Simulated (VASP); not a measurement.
# LaYN$_{2}$ (ordered alloy on wurtzite lattice), PBEsol relaxation of cell and atoms: VASP's output and the unnamed code's

POSCAR

```
Y  La N
 1.0000000000000000
     4.0268671749564815   -0.0000000000000000   -0.0000000000000001
    -2.0134335874782407    3.4873692711779891    0.0000000000000000
    -0.0000000000000002   -0.0000000000000000    5.6741212958046239
 Y   La  N
   1   1   2
Cartesian
 -0.0000000000000001  2.3249128474519929 -0.1029622212500365
  2.0134335874782412  1.1624564237259964  2.6709202026939716
 -0.0000000000000002  2.3249128474519929  2.1511249540176842
  2.0134335874782412  1.1624564237259964  5.2106293321964738
```

VASP ran with the recommended PBE PAW datasets (32 valence electrons in the cell).

From OUTCAR

```
k-points           NKPTS =     24   k-points in BZ     NKDIM =     24   number of bands    NBANDS=     24

   NELECT =      32.0000    total number of electrons

   dimension x,y,z NGX =    32 NGY =   32 NGZ =   48
   dimension x,y,z NGXF=    64 NGYF=   64 NGZF=   96

  energy-cutoff  :      600.00
  volume of cell :       76.38
      direct lattice vectors                 reciprocal lattice vectors
     4.030499247  0.000000000 -0.000000000     0.248108221  0.143245348  0.000000000
    -2.015249624  3.490514738  0.000000000     0.000000000  0.286490697  0.000000000
    -0.000000000  0.000000000  5.428971950     0.000000000  0.000000000  0.184196936

 k-points in reciprocal lattice and weights: KPOINTS created by Atomic Simulation Env
   0.00000000  0.00000000  0.00000000       0.007
   0.16666667 -0.00000000  0.00000000       0.042
   0.33333333  0.00000000  0.00000000       0.042
   0.50000000  0.00000000  0.00000000       0.021
   0.16666667  0.16666667  0.00000000       0.042
   0.33333333  0.16666667  0.00000000       0.083
   0.33333333  0.33333333  0.00000000       0.014
   0.00000000  0.00000000  0.25000000       0.014
   ...

 E-fermi :   5.1323

 k-point     1 :       0.0000    0.0000    0.0000
  band No.  band energies     occupation
      1     -35.9304      2.00000
      2     -25.7660      2.00000
      3     -16.2640      2.00000
      4     -15.9396      2.00000
      5     -15.9396      2.00000
      6      -9.8432      2.00000
      7      -9.4482      2.00000
      8      -9.4482      2.00000
      9      -7.2278      2.00000
     10      -6.9535      2.00000
     11       2.4845      2.00000
     12       2.4845      2.00000
     13       3.1224      2.00000
     14       3.1224      2.00000
     15       3.5772      2.00000
     16       4.5029      2.00000
     17       6.2986      0.00000
     18       7.8357      0.00000
     19       7.8357      0.00000
     20       8.5682      0.00000
     21       9.2707      0.00000
     22       9.2830      0.00000
     23       9.2830      0.00000
     24       9.4492      0.00000

 k-point     2 :       0.1667   -0.0000    0.0000
  band No.  band energies     occupation
      1     -35.9269      2.00000
      2     -25.7432      2.00000
      3     -16.2535      2.00000
      4     -16.0181      2.00000
      5     -15.9542      2.00000
      6     -10.1313      2.00000
      7      -9.7430      2.00000
      8      -9.5095      2.00000
      9      -6.9671      2.00000
     10      -6.4499      2.00000
     11       2.3416      2.00000
     12       2.8019      2.00000
     13       3.0499      2.00000
     14       3.3827      2.00000
     15       3.5372      2.00000
     16       4.4289      2.00000
     17       6.9609      0.00000
     18       7.5299      0.00000
     19       7.6307      0.00000
     20       8.6145      0.00000
     21       9.2227      0.00000
     22       9.3190      0.00000
     23       9.4302      0.00000
     24       9.4726      0.00000

 k-point     3 :       0.3333    0.0000    0.0000
  band No.  band energies     occupation
      1     -35.9199      2.00000
      2     -25.6969      2.00000
      3     -16.2334      2.00000
      4     -16.1675      2.00000
      5     -15.9831      2.00000
      6     -10.8964      2.00000
      7      -9.7389      2.00000
      8      -9.6275      2.00000
      9      -6.6451      2.00000
     10      -5.7215      2.00000
     11       2.4421      2.00000
     12       2.9614      2.00000
     13       3.4577      2.00000
     14       3.6435      2.00000
     15       3.9806      2.00000
     16       4.3132      2.00000
     17       6.8571      0.00000
     18       7.4963      0.00000
     19       7.8685      0.00000
     20       8.5492      0.00000
     21       9.3297      0.00000
     22       9.3524      0.00000
     23       9.4023      0.00000
     24       9.5216      0.00000

 k-point     4 :       0.5000    0.0000    0.0000
  band No.  band energies     occupation
      1     -35.9163      2.00000
      2     -25.6734      2.00000
      3     -16.2455      2.00000
      4     -16.2170      2.00000
      5     -15.9975      2.00000
      6     -11.2043      2.00000
      7      -9.7251      2.00000
      8      -9.6844      2.00000
      9      -6.4986      2.00000
     10      -5.4688      2.00000
     11       2.6703      2.00000
     12       2.8393      2.00000
     13       3.7877      2.00000
     14       3.9156      2.00000
     15       4.3310      2.00000
     16       4.3398      2.00000
     17       6.7660      0.00000
     18       7.4882      0.00000
     19       7.6265      0.00000
     20       8.4688      0.00000
     21       9.2810      0.00000
     22       9.3208      0.00000
     23       9.4032      0.00000
     24       9.4426      0.00000

 ...

  Total        0.0094753      0.0094753      0.0174001      0.0000000      0.0000000      0.0000000
  in kB        0.1987633      0.1987633      0.3650029      0.0000000      0.0000000      0.0000000
  external PRESSURE =       0.2541765 kB  Pullay stress =       0.0000000 kB

 POSITION                                       TOTAL-FORCE (eV/Angst)
 -----------------------------------------------------------------------------------
      0.00000      2.32701      5.28276        -0.000000      0.000000      0.000506
      2.01525      1.16350      2.50954         0.000000     -0.000000     -0.002207
      0.00000      2.32701      2.09336        -0.000000     -0.000000      0.001709
      2.01525      1.16350      5.04402         0.000000     -0.000000     -0.000008
 -----------------------------------------------------------------------------------
    total drift:                               -0.000000     -0.000000     -0.000031

  FREE ENERGIE OF THE ION-ELECTRON SYSTEM (eV)
  ---------------------------------------------------
  free  energy   TOTEN  =       -35.3146323406 eV

  energy  without entropy=      -35.3146323406  energy(sigma->0) =      -35.31463234
```

Datasets and cutoffs are each program's own. VASP's cell holds 32 valence electrons and the unnamed code's 32.

**Question.** What does the unnamed code give for the same cell and level of theory?

**Answer.** relaxed cell vector lengths 4.030, 4.030, 5.442 Å; relaxed cell volume 76.54 Å³.

The unnamed code printed

```
basis re-selected at this cell: Δ(F+E_penalty+E_count) = +2.369e-4 eV, ΔP = -0.002 GPa vs the last step (what re-selecting the basis moved, of the pressure what is left beyond the Pulay correction that the steps carried, after the strain that the cell walked since its last selection, with what the two solves' SCF thresholds leave and, on support functions, any second-order correction that the steps lacked; it is no measure of the basis error at this ecutwfc). This SCF's stress stands 1.16e-2 GPa from its target on what of the cell is left free (relax.cell.stress_tol is 5.00e-2 GPa) and its largest allowed force component is 1.86e-3 eV/Å (relax.f_tol is 5.00e-3 eV/Å): within both
SCF converged after 5 iterations
Free energy (F): -10719.195437 eV
Harris-Foulkes:  -10719.195437 eV  (|F-HF|=3.64e-12)
Internal energy: -10719.195437 eV  (E = F + TS)
E sigma→0 (E₀):  -10719.195437 eV
Fermi energy:    10.224590 eV
--- Per-component energies (eV) ---
  E_band       = -112.559105
  E_kinetic    = 759.112449
  E_local      = -1360.386037  (includes V_loc(G=0)·N_el)
  E_nonlocal   = 240.518004
  E_hartree    = 452.971384
  E_xc         = -431.501016
  E_vxc        = -500.515461  (∫ρ·V_xc dr)
  E_paw        = -8346.570605  (= ΣΔE_a)
  E_vpaw       = -157.231026  (= ΣTr[D̂ρ^β])
  E_aug_tail   = 0.000179  (compensation charges beyond the density's cutoff)
  E_ewald      = -2033.714274
  E_core_change = 0.374480  (= ΣΔE_core)
  E_smearing   = -0.000000  (= −TS)
  E_closure    = 0.000000  (closes the sum)
  Σ components = -10719.195437   (vs F -10719.195437, Δ=0.00e0)
--- Forces (eV/Å), atoms counted from 1 ---
  atom   1  Y     -0.00000000    -0.00000000    -0.00137612
  atom   2  La    -0.00000000    -0.00000000     0.00185962
  atom   3  N      0.00000000    -0.00000000     0.00117002
  atom   4  N      0.00000000     0.00000000    -0.00165415
  max |Σ_I F_I| component: 6.26e-7 eV/Å
--- Stress (GPa, compression-positive) ---
        0.005404       0.000000       0.000000
        0.000000       0.005404       0.000000
        0.000000       0.000000      -0.011570
  P = ⅓ Tr σ = -0.0003 GPa (-0.003 kbar)
--- Relaxed structure (9 steps of the walk, 7 accepted, 2 SCFs on fresh bases) ---
  F+E_penalty+E_count = -10719.19543709 eV   max|allowed force component| = 1.860e-3 eV/Å   (the final SCF, on the basis selected at the relaxed cell)
  cell:  # Å, volume = 76.5439 Å³
    - [4.030230549765425, -3.364237213469381e-33, -1.1969080497025145e-17]
    - [-2.0151152748827124, 3.4902820392049816, 5.984540248512566e-18]
    - [-1.686522340768974e-17, -1.0814110500562412e-32, 5.441519437469973]
  atoms:
    - { symbol: Y, position: [0.33333333333333326, 0.6666666666666666, -0.02642553564313912] }
    - { symbol: La, position: [0.6666666666666666, 0.3333333333333333, 0.4625999556286512] }
    - { symbol: N, position: [0.33333333333333326, 0.6666666666666666, 0.3850958617436032] }
    - { symbol: N, position: [0.6666666666666666, 0.3333333333333333, 0.9287297181708847] }
```

The PBEsol relaxation behind this (4 atoms in its input) took 68 s of wall time on one MPI rank of Intel Xeon Platinum 8488C. The command was `mpirun -np 1 vasp_std`. The host was shared with other jobs, which can slow a run.
